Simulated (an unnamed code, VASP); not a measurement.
Two plane-wave programs on AlPF2

Contents of INCAR:

```
SYSTEM = AlPF2
PREC = Accurate
ENCUT = 520
EDIFF = 1E-7
ISMEAR = 0
SIGMA = 0.02
LREAL = .False.
LASPH = .True.
NELM = 100
ALGO = Fast
ISIF = 2
LWAVE = .False.
LCHARG = .True.
LDIPOL = .True.
IDIPOL = 3
DIPOL = 0.5 0.5 0.501
GGA = PE
IVDW = 12
LELF = .True.
LVHAR = .True.
LVACPOTAV = .True.
NBANDS = 19
```

KPOINTS

```
Automatic mesh
0
Gamma
  9 9 1
  0 0 0
```

The input POSCAR:

```
AlPF2
1.0
    4.1710000000      0.0000000000      0.0000000000
   -2.0855000000      3.6121919592      0.0000000000
    0.0000000000      0.0000000000     32.0000000000
Al P F
1 1 2
Direct
    0.3333333333      0.6666666667      0.5130064140
    0.6666666667      0.3333333333      0.4887425573
    0.3333333333      0.6666666667      0.5670767944
    0.6666666667      0.3333333333      0.4355142944
```

Input for the unnamed code:

```yaml
crystal:
  lattice:
    - [4.171, 0.0, 0.0]
    - [-2.0855, 3.6121919592, 0.0]
    - [0.0, 0.0, 32.0]
  atoms:
    - { symbol: Al, position: [0.3333333333, 0.6666666667, 0.513006414] }
    - { symbol: P, position: [0.6666666667, 0.3333333333, 0.4887425573] }
    - { symbol: F, position: [0.3333333333, 0.6666666667, 0.5670767944] }
    - { symbol: F, position: [0.6666666667, 0.3333333333, 0.4355142944] }
  periodic: [true, true, false]
basis:
  ecutwfc: 420
kpoints:
  mp_grid: { grid: [9, 9, 1] }
hamiltonian:
  xc: pbe
  dispersion: d3bj
scf:
  occupations: { method: gaussian, width: 0.02 }
output:
  forces: true
  stress: true
  eigenvalues: true
```

Alike in both runs: task single point; functional PBE; dispersion D3(BJ); k mesh 9 × 9 × 1; occupations gaussian, width 0.02 eV; no spin polarisation.

|  | VASP | unnamed code |
| --- | --- | --- |
| version | VASP 6.6.1 | unnamed code |
| potentials or method | VASP PAW PBE potentials, release 64 (Al, P, F) | scalar-relativistic, plane waves, PAW |
| plane-wave cutoff (eV) | 520 | 420 |
| valence electrons in the cell | 22 | 22 |

```csv
,VASP,unnamed code,unnamed code less VASP
gap on the k mesh at the Fermi level (eV),1.61,1.61,+0.006
least direct gap on the mesh (eV),1.61,1.61,+0.006
rms of the force components (eV/Å),0.750,0.792,+0.0421
```

Atom by atom the forces differ by 0.045 eV/Å (rms over components).

How long it took:

|  | unnamed code | VASP |
| --- | --- | --- |
| wall time | 9.8 s | not given |
| run on | 1 thread | 1 core |
| processor | Intel Xeon Platinum 8488C (Sapphire Rapids) | Intel Xeon Platinum 8375C (Ice Lake) |
| launch command | `dft run input.yaml --threads 1 --pin off --max-ram 3072MiB --backend cpu --events-out ev --progress --plain --runs-dir out` | `mpirun -np 1 vasp_std > vasp.out` |

Each run was timed once on a shared host, so it is rough. A time includes anything else that the run computed. The unnamed code was a development build. These times show the scale of the cost.
